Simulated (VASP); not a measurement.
Method: LDA (Ceperley-Alder, Perdew-Zunger), VASP's LDA PAW potentials (set 64) (plane waves; VASP).

VASP ran on this input.

**KPOINTS**
```
Automatic mesh
0
Gamma
7 7 7
0 0 0
```

### INCAR
```
ALGO = Normal
LEFG = .TRUE.
EDIFF = 1E-7   ! SCF stop (eV)
NELM = 100
PREC = Accurate
ISMEAR = -5   ! tetrahedra, Bloechl
LREAL = .FALSE.
LORBIT = 11   ! lm-projected
ISIF = 2   ! forces and stress, cell fixed
NEDOS = 601
ENCUT = 520
LASPH = .TRUE.   ! aspherical one-centre terms
LMAXMIX = 4
LCHARG = .TRUE.
LWAVE = .FALSE.
SYSTEM = Rb2O2
```

File POSCAR:
```
Rb2O2
1
   -2.0405463352     2.9061007364     3.4304092653
    2.0405463352    -2.9061007364     3.4304092653
    2.0405463352     2.9061007364    -3.4304092653
Rb O
2 2
Direct
  0.2547907335   0.2547907335   0.0000000000
  0.7452092665   0.7452092665   0.0000000000
  0.6276270469   0.0000000000   0.6276270469
  0.3723729531   0.0000000000   0.3723729531
```

POTCAR, in this order: Rb_sv O (LDA.64 set). Program: vasp_std.

What VASP printed:

### OSZICAR
```
       N       E                     dE             d eps       ncg     rms          rms(c)
DAV:   1     0.194504879658E+03    0.19450E+03   -0.15186E+04  2432   0.145E+03
DAV:   2    -0.100088605140E+02   -0.20451E+03   -0.19999E+03  3666   0.294E+02
DAV:   3    -0.210335468023E+02   -0.11025E+02   -0.10988E+02  3391   0.734E+01
DAV:   4    -0.213187676334E+02   -0.28522E+00   -0.28492E+00  3757   0.885E+00
DAV:   5    -0.213237093690E+02   -0.49417E-02   -0.49414E-02  3236   0.103E+00    0.108E+01
DAV:   6    -0.182549826430E+02    0.30687E+01   -0.99667E+00  3096   0.231E+01    0.686E+00
DAV:   7    -0.180445480815E+02    0.21043E+00   -0.78784E-01  3200   0.590E+00    0.360E+00
DAV:   8    -0.179481250095E+02    0.96423E-01   -0.18393E-01  2643   0.335E+00    0.599E-01
DAV:   9    -0.179455472101E+02    0.25778E-02   -0.48614E-02  3094   0.118E+00    0.286E-01
DAV:  10    -0.179460071439E+02   -0.45993E-03   -0.14803E-02  2774   0.705E-01    0.146E-01
DAV:  11    -0.179457388500E+02    0.26829E-03   -0.49016E-03  2832   0.385E-01    0.539E-02
DAV:  12    -0.179457148504E+02    0.24000E-04   -0.53038E-04  3068   0.134E-01    0.145E-02
DAV:  13    -0.179457235689E+02   -0.87185E-05   -0.19171E-05  2853   0.286E-02    0.740E-03
DAV:  14    -0.179457239293E+02   -0.36045E-06   -0.93236E-06  3550   0.164E-02    0.298E-03
DAV:  15    -0.179457237718E+02    0.15746E-06   -0.12027E-06  3100   0.651E-03    0.691E-04
DAV:  16    -0.179457237723E+02   -0.46384E-09   -0.66803E-08  2044   0.159E-03
   1 F= -.17945724E+02 E0= -.17945724E+02  d E =0.000000E+00
```

**OUTCAR**
```
------------------------ aborting loop because EDIFF is reached ----------------------------------------
  FORCE on cell =-STRESS in cart. coord.  units (eV):
  Direction    XX          YY          ZZ          XY          YZ          ZX
  --------------------------------------------------------------------------------------
  Total       -0.0451756     -0.0199567     -0.0517008      0.0000000      0.0000000      0.0000000
  in kB       -0.8895111     -0.3929486     -1.0179924      0.0000000      0.0000000      0.0000000
  external PRESSURE =      -0.7668174 kB  Pullay stress =       0.0000000 kB
  volume of cell :       81.37
      direct lattice vectors                 reciprocal lattice vectors
    -2.040546335  2.906100736  3.430409265     0.000000000  0.172051847  0.145755203
     2.040546335 -2.906100736  3.430409265     0.245032417  0.000000000  0.145755203
     2.040546335  2.906100736 -3.430409265     0.245032417  0.172051847  0.000000000
  FREE ENERGIE OF THE ION-ELECTRON SYSTEM (eV)
  ---------------------------------------------------
  free  energy   TOTEN  =       -17.9457237723 eV

  energy  without entropy=      -17.9457237723  energy(sigma->0) =      -17.94572377

 total charge

# of ion       s       p       d       tot
------------------------------------------
    1        1.943   5.331   0.063   7.336
    2        1.943   5.331   0.063   7.336
    3        1.561   3.323   0.000   4.884
    4        1.561   3.323   0.000   4.884
--------------------------------------------------
tot          7.007  17.308   0.125  24.441
```
(Selected blocks of OUTCAR.)

The structure comes from a computed database's Rb2O2 entry (Immm); how it stands against other phases isn't given here. It was relaxed first, which changed the volume by -8 %.
